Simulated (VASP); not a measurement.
All values below come from PBE GGA, VASP's PBE PAW potentials (set 64) (plane waves; VASP 6.6.1).

VASP ran on this input.

INCAR:
```
ENCUT = 300   # plane-wave cut-off (eV)
LREAL = .FALSE.
LASPH = .TRUE.   # aspherical one-centre terms
LWAVE = .FALSE.
ISIF = 2   # forces and stress, cell fixed
SIGMA = 0.136   # width (eV)
NELM = 100   # most electronic steps
LCHARG = .FALSE.
LMAXMIX = 6   # l cut-off of mixed one-centre charges
ISPIN = 2   # spin-polarised
SYSTEM = Er
ISMEAR = -1   # Fermi-Dirac
GGA = PE   # PBE
ALGO = Normal
EDIFF = 1E-6
LORBIT = 11   # lm-projected
PREC = Accurate
```

**POSCAR**
```
Er
1
    3.4678480000     0.0000000000     0.0000000000
   -1.7339240000     3.0032440000     0.0000000000
    0.0000000000     0.0000000000     5.3218150000
Er
2
Direct
  0.3333330000   0.6666670000   0.2500000000
  0.6666670000   0.3333330000   0.7500000000
```

**KPOINTS**
```
Automatic mesh
0
gamma
 11 11 6
0 0 0
```

POTCAR, in this order: Er (PBE.64 set). Program: vasp_std. The INCAR's line for the spin-polarised start is left out here.

Output of the run:

**OUTCAR**
```
 ion  position               nearest neighbor table
   1  0.333  0.667  0.250-   2 3.33   2 3.33   2 3.33   2 3.33   2 3.33   2 3.33
   2  0.667  0.333  0.750-   1 3.33   1 3.33   1 3.33   1 3.33   1 3.33   1 3.33
  LATTYP: Found a hexagonal cell.
 ALAT       =     3.4678480000
 C/A-ratio  =     1.5346159924
 Subroutine PRICEL returns:
 Original cell was already a primitive cell.
 Subroutine GETGRP returns: Found 24 space group operations
The static configuration has the point symmetry D_3d.
 The point group associated with its full space group is D_6h.
The dynamic configuration has the point symmetry D_3d.
The overall configuration has the point symmetry D_3d.
 Subroutine INISYM returns: Found 24 space group operations
 Subroutine IBZKPT returns following result:
 Found     64 irreducible k-points:

 Following reciprocal coordinates:
            Coordinates               Weight
  0.000000  0.000000  0.000000      1.000000
  0.090909  0.000000  0.000000      6.000000
  0.181818  0.000000  0.000000      6.000000
  0.272727  0.000000  0.000000      6.000000
  0.363636  0.000000  0.000000      6.000000
  0.454545  0.000000  0.000000      6.000000
  0.090909  0.090909  0.000000      6.000000
  0.181818  0.090909  0.000000     12.000000
  0.272727  0.090909  0.000000     12.000000
  0.363636  0.090909  0.000000     12.000000
  0.454545  0.090909  0.000000      6.000000
  0.181818  0.181818  0.000000      6.000000
  0.272727  0.181818  0.000000     12.000000
  0.363636  0.181818  0.000000     12.000000
  0.272727  0.272727  0.000000      6.000000
  0.363636  0.272727  0.000000      6.000000
  0.000000  0.000000  0.166667      2.000000
  0.090909  0.000000  0.166667     12.000000
  0.181818  0.000000  0.166667     12.000000
  0.272727  0.000000  0.166667     12.000000
  0.363636  0.000000  0.166667     12.000000
...
```

**OSZICAR**
```
       N       E                     dE             d eps       ncg     rms          rms(c)
DAV:   1     0.353396398661E+03    0.35340E+03   -0.11461E+04  9676   0.339E+03
DAV:   2     0.643626928138E+02   -0.28903E+03   -0.26616E+03 12487   0.578E+02
DAV:   3     0.410142357661E+01   -0.60261E+02   -0.57619E+02 10702   0.173E+02
DAV:   4    -0.808357206211E+01   -0.12185E+02   -0.11970E+02 14065   0.806E+01
DAV:   5    -0.963917314368E+01   -0.15556E+01   -0.15206E+01 13555   0.323E+01    0.495E+01
DAV:   6    -0.231897600088E+02   -0.13551E+02   -0.43417E+01  8171   0.113E+02    0.823E+01
DAV:   7    -0.101353491482E+02    0.13054E+02   -0.71438E+01  7558   0.509E+01    0.337E+01
DAV:   8    -0.106963857154E+02   -0.56104E+00   -0.59576E+00  9066   0.403E+01    0.263E+01
DAV:   9    -0.991450943527E+01    0.78188E+00   -0.50564E+00  9110   0.233E+01    0.141E+01
DAV:  10    -0.100096554007E+02   -0.95146E-01   -0.10706E+00 14728   0.939E+00    0.194E+01
DAV:  11    -0.988737217505E+01    0.12228E+00   -0.24861E-01 12192   0.687E+00    0.227E+01
DAV:  12    -0.100015236030E+02   -0.11415E+00   -0.31228E-01 11544   0.109E+01    0.206E+01
DAV:  13    -0.100594522683E+02   -0.57929E-01   -0.81537E-02 14160   0.387E+00    0.190E+01
DAV:  14    -0.101020424583E+02   -0.42590E-01   -0.64477E-02 12894   0.351E+00    0.171E+01
DAV:  15    -0.101367404694E+02   -0.34698E-01   -0.52495E-01 10620   0.668E+00    0.123E+01
DAV:  16    -0.101626849937E+02   -0.25945E-01   -0.26039E-02 13862   0.148E+00    0.120E+01
DAV:  17    -0.101616230996E+02    0.10619E-02   -0.32517E-03 13936   0.463E-01    0.120E+01
DAV:  18    -0.101610058700E+02    0.61723E-03   -0.96074E-04 12474   0.582E-01    0.114E+01
DAV:  19    -0.101650544193E+02   -0.40485E-02   -0.22094E-02 10998   0.164E+00    0.718E+00
DAV:  20    -0.101557468433E+02    0.93076E-02   -0.26189E-02 11104   0.190E+00    0.375E+00
DAV:  21    -0.101655418650E+02   -0.97950E-02   -0.15010E-02 12171   0.152E+00    0.259E+00
DAV:  22    -0.101691140725E+02   -0.35722E-02   -0.22041E-02 11254   0.188E+00    0.117E+00
DAV:  23    -0.101667490165E+02    0.23651E-02   -0.65311E-03 11122   0.190E+00    0.133E+00
DAV:  24    -0.101743768170E+02   -0.76278E-02   -0.78258E-03 10836   0.136E+00    0.808E-01
DAV:  25    -0.101735929183E+02    0.78390E-03   -0.24477E-03 11810   0.741E-01    0.607E-01
DAV:  26    -0.101742187703E+02   -0.62585E-03   -0.99137E-04 11683   0.614E-01    0.572E-01
DAV:  27    -0.101742468578E+02   -0.28087E-04   -0.49994E-04 13094   0.254E-01    0.502E-01
DAV:  28    -0.101743120143E+02   -0.65157E-04   -0.16742E-04 13893   0.149E-01    0.416E-01
DAV:  29    -0.101741209227E+02    0.19109E-03   -0.15823E-04 11186   0.293E-01    0.332E-01
DAV:  30    -0.101743021952E+02   -0.18127E-03   -0.71631E-05 13039   0.294E-01    0.250E-01
DAV:  31    -0.101743623305E+02   -0.60135E-04   -0.73810E-05 12466   0.201E-01    0.208E-01
DAV:  32    -0.101743850862E+02   -0.22756E-04   -0.38983E-05 12930   0.156E-01    0.143E-01
DAV:  33    -0.101743834058E+02    0.16803E-05   -0.37446E-05 12725   0.130E-01    0.453E-02
DAV:  34    -0.101744063808E+02   -0.22975E-04   -0.22968E-05 11782   0.660E-02    0.378E-02
DAV:  35    -0.101744086926E+02   -0.23118E-05   -0.18293E-06  5225   0.408E-02    0.450E-02
DAV:  36    -0.101744090146E+02   -0.32205E-06   -0.43336E-06  6345   0.324E-02
   1 F= -.10174409E+02 E0= -.98317169E+01  d E =-.685384E+00  mag=     4.7715
```

**OUTCAR**
```
------------------------ aborting loop because EDIFF is reached ----------------------------------------
  FORCE on cell =-STRESS in cart. coord.  units (eV):
  Direction    XX          YY          ZZ          XY          YZ          ZX
  --------------------------------------------------------------------------------------
  Total        1.4653190      1.4653185      2.4857884      0.0000000      0.0000000     -0.0000000
  in kB       42.3576939     42.3576808     71.8562081      0.0000000      0.0000000     -0.0000000
  external PRESSURE =      52.1905276 kB  Pullay stress =       0.0000000 kB
  volume of cell :       55.43
      direct lattice vectors                 reciprocal lattice vectors
     3.467848000  0.000000000  0.000000000     0.288363273  0.166486639  0.000000000
    -1.733924000  3.003244000  0.000000000     0.000000000  0.332973278  0.000000000
     0.000000000  0.000000000  5.321815000     0.000000000  0.000000000  0.187905818
 POSITION                                       TOTAL-FORCE (eV/Angst)
 -----------------------------------------------------------------------------------
     -0.00000      2.00216      1.33045         0.000000     -0.000000      0.000000
      1.73393      1.00108      3.99136        -0.000000      0.000000      0.000000
 -----------------------------------------------------------------------------------
    total drift:                               -0.004778      0.002759     -0.001373
  FREE ENERGIE OF THE ION-ELECTRON SYSTEM (eV)
  ---------------------------------------------------
  free  energy   TOTEN  =       -10.1744090146 eV

  energy  without entropy=       -9.4890247416  energy(sigma->0) =       -9.83171688

 total charge

# of ion       s       p       d       f       tot
--------------------------------------------------
    1        2.147   5.736   0.461  11.330  19.675
    2        2.147   5.736   0.461  11.330  19.675
--------------------------------------------------
tot          4.294  11.473   0.923  22.661  39.351

 magnetization (x)

# of ion       s       p       d       f       tot
--------------------------------------------------
    1        0.003  -0.022  -0.007   2.455   2.428
    2        0.003  -0.022  -0.007   2.455   2.428
--------------------------------------------------
tot          0.006  -0.045  -0.014   4.909   4.856
```
(Selected blocks of OUTCAR.)

At this cut-off the stress carries a Pulay error, which pulls relaxed volumes low. The run starts ferromagnetic, with 3 μB on each atom; other magnetic orders aren't compared here. Plain PBE, with no Hubbard U and no spin–orbit coupling, puts the open 4f shell in partly filled bands at the Fermi level, while real erbium's 4f electrons are localised. The moment, energy and stress here belong to that PBE state and aren't a guide to the real metal.

The structure comes from a computed database's Er entry; how it stands against other phases isn't given here. The cell was not relaxed at this level: its lattice is that entry's scaled by 0.98, which makes the volume 5.9 % smaller.
